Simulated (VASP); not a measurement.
Output of a VASP run:

**OUTCAR**
```
 ion  position               nearest neighbor table
   1  0.008  0.008  0.008-
   2  0.507  0.507  0.507-   3 1.85   4 1.85   5 1.85   3 2.69   4 2.69   5 2.69
   3  0.545  0.545  0.099-   2 1.85   2 2.69
   4  0.099  0.545  0.545-   2 1.85   2 2.69
   5  0.545  0.099  0.545-   2 1.85   2 2.69
  LATTYP: Found a trigonal (rhomboedric) cell.
 ALAT       =     4.5115635003
 COS(alpha) =     0.0232849854
 Subroutine PRICEL returns:
 Original cell was already a primitive cell.
 Subroutine GETGRP returns: Found  6 space group operations
The static configuration has the point symmetry C_3v.
The dynamic configuration has the point symmetry C_3v.
 Subroutine INISYM returns: Found  6 space group operations
 Subroutine IBZKPT returns following result:
 Found     19 irreducible k-points:

 Following reciprocal coordinates:
            Coordinates               Weight
  0.000000  0.000000  0.000000      1.000000
  0.200000 -0.000000  0.000000      6.000000
  0.400000 -0.000000  0.000000      6.000000
  0.200000  0.200000  0.000000      6.000000
  0.400000  0.200000  0.000000     12.000000
 -0.400000  0.200000 -0.000000     12.000000
 -0.200000  0.200000  0.000000      6.000000
  0.400000  0.400000  0.000000      6.000000
 -0.400000  0.400000  0.000000      6.000000
  0.200000  0.200000  0.200000      2.000000
  0.400000  0.200000  0.200000      6.000000
 -0.400000  0.200000  0.200000      6.000000
 -0.200000  0.200000  0.200000      6.000000
  0.400000  0.400000  0.200000      6.000000
 -0.400000  0.400000  0.200000     12.000000
 -0.200000  0.400000  0.200000     12.000000
 -0.400000 -0.400000  0.200000      6.000000
  0.400000  0.400000  0.400000      2.000000
 -0.400000  0.400000  0.400000      6.000000
   k-points           NKPTS =     19   k-points in BZ     NKDIM =     19   number of bands    NBANDS=     21
   number of dos      NEDOS =    301   number of ions     NIONS =      5
   total plane-waves  NPLWV =  27000
   dimension x,y,z NGX =    30 NGY =   30 NGZ =   30
   dimension x,y,z NGXF=    60 NGYF=   60 NGZF=   60
   ions per type =               1   1   3
   PREC   = accura    normal or accurate (medium, high low for compatibility)
   ISTART =      0    job   : 0-new  1-cont  2-samecut
   ICHARG =      2    charge: 1-file 2-atom 10-const
   ISPIN  =      1    spin polarized calculation?
   LNONCOLLINEAR =      F non collinear calculations
   LSORBIT =      F    spin-orbit coupling
   INIWAV =      1    electr: 0-lowe 1-rand  2-diag
   ENCUT  =  400.0 eV  29.40 Ry    5.42 a.u.   7.36  7.36  7.36*2*pi/ulx,y,z
   NELM   =    100;   NELMIN=  2; NELMDL= -5     # of ELM steps
   EDIFF  = 0.1E-05   stopping-criterion for ELM
   LREAL  =      F    real-space projection
   NLSPLINE    = F    spline interpolate recip. space projectors
   LMAXMIX     =    4 max onsite mixed and CHGCAR
   VOSKOWN=      0    Vosko Wilk Nusair interpolation
   EDIFFG = 0.1E-04   stopping-criterion for IOM
   NSW    =      0    number of steps for IOM
   NBLOCK =      1;   KBLOCK =      1    inner block; outer block
   IBRION =     -1    ionic relax: 0-MD 1-quasi-New 2-CG
   NFREE  =      0    steps in history (QN), initial steepest desc. (CG)
   ISIF   =      2    stress and relaxation
   ISYM   =      2    0-nonsym 1-usesym 2-fastsym
   TEIN   =    0.0    initial temperature
   TEBEG  =    0.0;   TEEND  =   0.0 temperature during run
   SMASS  =  -3.00    Nose mass-parameter (am)
   PSTRESS=    0.0 pullay stress
   NELECT =      34.0000    total number of electrons
   EFERMI =   0.00;   METHOD = LEGACY
   ISMEAR =     0;   SIGMA  =   0.01  broadening in eV -4-tet -1-fermi 0-gaus
   IALGO  =     38    algorithm
   LDIAG  =      T    sub-space diagonalisation (order eigenvalues)
   IMIX   =      4    mixing-type and parameters
     AMIX     =   0.40;   BMIX     =  1.00
     AMIX_MAG =   1.60;   BMIX_MAG =  1.00
     AMIN     =   0.10
   GGA     = CA    functional components
...
```

OSZICAR:
```
       N       E                     dE             d eps       ncg     rms          rms(c)
DAV:   1     0.221634700282E+03    0.22163E+03   -0.14895E+04   798   0.123E+03
DAV:   2    -0.163320262842E+02   -0.23797E+03   -0.23252E+03  1134   0.330E+02
DAV:   3    -0.308158248320E+02   -0.14484E+02   -0.14422E+02  1031   0.797E+01
DAV:   4    -0.312919538734E+02   -0.47613E+00   -0.47546E+00  1370   0.134E+01
DAV:   5    -0.312946120375E+02   -0.26582E-02   -0.26576E-02  1008   0.100E+00    0.312E+01
DAV:   6    -0.254662234625E+02    0.58284E+01   -0.26769E+01   831   0.327E+01    0.135E+01
DAV:   7    -0.253054536692E+02    0.16077E+00   -0.25000E+00   968   0.105E+01    0.135E+01
DAV:   8    -0.252577139539E+02    0.47740E-01   -0.11275E-01   994   0.236E+00    0.959E+00
DAV:   9    -0.252259663421E+02    0.31748E-01   -0.53335E-02   963   0.191E+00    0.132E+00
DAV:  10    -0.252235960838E+02    0.23703E-02   -0.11829E-02   958   0.775E-01    0.159E+00
DAV:  11    -0.252235314701E+02    0.64614E-04   -0.13086E-03   976   0.237E-01    0.927E-01
DAV:  12    -0.252235657523E+02   -0.34282E-04   -0.25174E-04   973   0.110E-01    0.322E-01
DAV:  13    -0.252234735246E+02    0.92228E-04   -0.23727E-04   947   0.105E-01    0.559E-02
DAV:  14    -0.252234764050E+02   -0.28804E-05   -0.23019E-05   973   0.318E-02    0.189E-02
DAV:  15    -0.252234747575E+02    0.16475E-05   -0.44435E-06   806   0.137E-02    0.971E-03
DAV:  16    -0.252234746664E+02    0.91123E-07   -0.10408E-06   529   0.655E-03
   1 F= -.25223475E+02 E0= -.25223475E+02  d E =-.115167E-32
```

### OUTCAR
```
------------------------ aborting loop because EDIFF is reached ----------------------------------------
  FORCE on cell =-STRESS in cart. coord.  units (eV):
  Direction    XX          YY          ZZ          XY          YZ          ZX
  --------------------------------------------------------------------------------------
  Total       -5.5043231     -5.5043219     -5.0744218      0.0000000      0.0000000      0.0000000
  in kB      -96.1128167    -96.1127959    -88.6061667      0.0000000      0.0000000      0.0000000
  external PRESSURE =     -93.6105931 kB  Pullay stress =       0.0000000 kB
  volume of cell :       91.76
      direct lattice vectors                 reciprocal lattice vectors
     3.152797000  1.820268000  2.664714000     0.158589341  0.091561609  0.125091598
    -3.152797000  1.820268000  2.664714000    -0.158589341  0.091561609  0.125091598
     0.000000000 -3.640536000  2.664714000     0.000000000 -0.183123218  0.125091598
  FREE ENERGIE OF THE ION-ELECTRON SYSTEM (eV)
  ---------------------------------------------------
  free  energy   TOTEN  =       -25.2234746664 eV

  energy  without entropy=      -25.2234746664  energy(sigma->0) =      -25.22347467
```
(Selected blocks of OUTCAR.)

File POSCAR:
```
KIO3
1
    3.1527970000     1.8202680000     2.6647140000
   -3.1527970000     1.8202680000     2.6647140000
    0.0000000000    -3.6405360000     2.6647140000
K I O
1 1 3
Direct
  0.0083300000   0.0083300000   0.0083300000
  0.5068500000   0.5068500000   0.5068500000
  0.5454150000   0.5454150000   0.0990900000
  0.0990900000   0.5454150000   0.5454150000
  0.5454150000   0.0990900000   0.5454150000
```

### Question
Write an INCAR and KPOINTS that could have produced this output.

### Answer
Several could match; the one computed here: the input of the run itself, LDA (Ceperley-Alder, Perdew-Zunger), plane waves, VASP's LDA PAW potentials (set 64).

**KPOINTS**
```
kpoints
0
G
  5 5 5
```

### INCAR
```
! general
SYSTEM   =  KIO3
PREC     =  Accurate
ENCUT    =  400   ! plane-wave cut-off (eV)
LREAL    =  .FALSE.   ! projection in real space or not
LASPH    =  .TRUE.   ! aspherical one-centre terms

! electronic loop
EDIFF    =  1E-6   ! SCF stop (eV)
NELM     =  100   ! most electronic steps
ALGO     =  Normal   ! blocked Davidson
LMAXMIX  =  4

! smearing
ISMEAR   =  0   ! Gaussian
SIGMA    =  0.01   ! width (eV)

! ions
ISIF     =  2   ! forces and stress, cell fixed

! output
LWAVE    =  .FALSE.
LCHARG   =  .FALSE.
```

POTCAR, in this order: K_sv I O (LDA.64 set). Program: vasp_std.

At this cut-off the stress carries a Pulay error, which pulls relaxed volumes low.

The structure comes from a computed database's KIO3 entry (R3m); how it stands against other phases isn't given here. The cell was not relaxed at this level.
